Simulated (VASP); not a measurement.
Calculation: optB88-vdW, VASP's PBE PAW potentials (set 64) (plane waves; VASP 6.6.1).

The input files of a VASP run:

KPOINTS:
```
k-points along high-symmetry lines
15
Line-mode
Reciprocal
  0.000000   0.000000   0.000000 ! GAMMA
 -0.500000  -0.500000   0.000000 ! X

 -0.500000  -0.500000   0.000000 ! X
 -0.375000  -0.375000   0.250000 ! U

 -0.375000   0.000000   0.375000 ! K
  0.000000   0.000000   0.000000 ! GAMMA

  0.000000   0.000000   0.000000 ! GAMMA
 -0.000000  -0.000000   0.500000 ! L

 -0.000000  -0.000000   0.500000 ! L
 -0.500000  -0.250000   0.250000 ! W

 -0.500000  -0.250000   0.250000 ! W
 -0.500000  -0.500000   0.000000 ! X
```

**POSCAR**
```
HgTe
1
    0.0000000000     3.3183368832     3.3183368832
    3.3183368832     0.0000000000     3.3183368832
    3.3183368832     3.3183368832     0.0000000000
Hg Te
1 1
Direct
  0.0000000000   0.0000000000   0.0000000000
  0.2500000000   0.2500000000   0.2500000000
```

**INCAR**
```
SYSTEM = HgTe
PREC = Accurate
ENCUT = 520
EDIFF = 1E-7
NELM = 100
ALGO = Normal
LREAL = .FALSE.
LASPH = .TRUE.
ISMEAR = 0
SIGMA = 0.05
GGA = BO
PARAM1 = 0.1833333333
PARAM2 = 0.22
LUSE_VDW = .TRUE.
AGGAC = 0.0
LMAXMIX = 6
LWAVE = .FALSE.
LCHARG = .FALSE.
LORBIT = 11
ICHARG = 11
```

POTCAR, in this order: Hg Te (PBE.64 set). Program: vasp_std. Read from the step before: CHGCAR.

What VASP printed:

OSZICAR:
```
       N       E                     dE             d eps       ncg     rms          rms(c)
DAV:   1     0.112997352345E+03    0.11300E+03   -0.80537E+03  2340   0.118E+03
DAV:   2     0.643626901178E+01   -0.10656E+03   -0.10114E+03  2610   0.269E+02
DAV:   3     0.202031426151E+01   -0.44160E+01   -0.43456E+01  2840   0.551E+01
DAV:   4     0.197381538409E+01   -0.46499E-01   -0.46317E-01  3236   0.523E+00
DAV:   5     0.197355792606E+01   -0.25746E-03   -0.25745E-03  2810   0.327E-01
DAV:   6     0.197355019018E+01   -0.77359E-05   -0.77359E-05  3284   0.390E-02
DAV:   7     0.197355007480E+01   -0.11538E-06   -0.11508E-06  2689   0.311E-03
DAV:   8     0.197355006985E+01   -0.49422E-08   -0.48387E-08  1907   0.514E-04
   1 F= 0.19735501E+01 E0= 0.19752185E+01  d E =-.333678E-02
```

### OUTCAR
```
 val. band max:        2.1479250877   @ k =   0.0000   0.0000   0.0000

 cond. band min:       2.2294891637   @ k =   0.0000   0.0000   0.0357



 k-point     1 :       0.0000    0.0000    0.0000
  band No.  band energies     occupation
      1      -9.3434      2.00000
      2      -4.7835      2.00000
      3      -4.7835      2.00000
      4      -4.7835      2.00000
      5      -4.3507      2.00000
      6      -4.3507      2.00000
      7       1.1118      2.00000
      8       2.1479      1.48161
      9       2.1479      1.48161
     10       2.1479      1.48161
     11       6.5004      0.00000
     12       6.5004      0.00000
     13       6.5004      0.00000

 k-point     2 :      -0.0357   -0.0357    0.0000
  band No.  band energies     occupation
      1      -9.3361      2.00000
      2      -4.7824      2.00000
      3      -4.7806      2.00000
      4      -4.7806      2.00000
      5      -4.3517      2.00000
      6      -4.3500      2.00000
      7       0.9712      2.00000
      8       2.1124      1.90132
      9       2.1124      1.90132
     10       2.2875      0.00096
     11       6.4137      0.00000
     12       6.5479      0.00000
     13       6.5479      0.00000

 k-point     3 :      -0.0714   -0.0714    0.0000
  band No.  band energies     occupation
      1      -9.3144      2.00000
      2      -4.7789      2.00000
      3      -4.7719      2.00000
      4      -4.7719      2.00000
      5      -4.3549      2.00000
      6      -4.3481      2.00000
      7       0.6676      2.00000
      8       2.0111      1.99999
      9       2.0111      1.99999
     10       2.5860      0.00000
     11       6.2049      0.00000
     12       6.6852      0.00000
     13       6.6852      0.00000

 k-point     4 :      -0.1071   -0.1071    0.0000
  band No.  band energies     occupation
      1      -9.2791      2.00000
      2      -4.7724      2.00000
      3      -4.7577      2.00000
      4      -4.7577      2.00000
...
```

The gap is zero: bands 8 to 10 are degenerate at Γ, where they are partly filled. The band edges that VASP prints go by occupation, so their difference is no real gap.

The density is held fixed in this step, so its total energy and stress have no physical meaning. Unless said otherwise, spin-orbit coupling is left out, though it shifts the bands of the heavy elements here.

The compound is HgTe in the zinc blende structure. It was relaxed first, which changed the volume by +8 %.
